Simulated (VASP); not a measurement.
Data:

```
CELL_PARAMETERS angstrom
      0.00000     3.32622     3.32622
      3.32622     0.00000     3.32622
      3.32622     3.32622     0.00000
ATOMIC_POSITIONS crystal
  Sn 0.00000 0.00000 0.00000
  Sn 0.25000 0.25000 0.25000
```

These are PBE GGA, VASP's PBE PAW potentials (set 64) (plane waves; VASP) values and carry that method's errors. Run with 480 eV cut-off, 10×10×10 Γ-centred mesh, first-order Methfessel-Paxton smearing of 0.10 eV, potentials Sn_d.

Energy and stress use the plane-wave basis of the starting cell.

Problem. The ions, cell shape and volume at an external pressure of 1.0 GPa are relaxed. Which structure does the run end with?

Solution. 
```
CELL_PARAMETERS angstrom
      0.00000     3.29750     3.29750
      3.29750     0.00000     3.29750
      3.29750     3.29750     0.00000
ATOMIC_POSITIONS crystal
  Sn 0.00000 0.00000 0.00000
  Sn 0.25000 0.25000 0.25000
```
Space group Fd-3m (227), at a tolerance of 0.03 Å.

Problem. How do energy and volume change from the first to the last step?

Solution. The energy (σ→0) changes by +2.9 meV/atom and the volume by -2.6 %, in 3 ionic steps.

The compound is Sn in the diamond structure, grey tin, stable below 13 °C. This run relaxes it under an external pressure of 1 GPa. Symmetry was kept, so distortions that lower it aren't found.
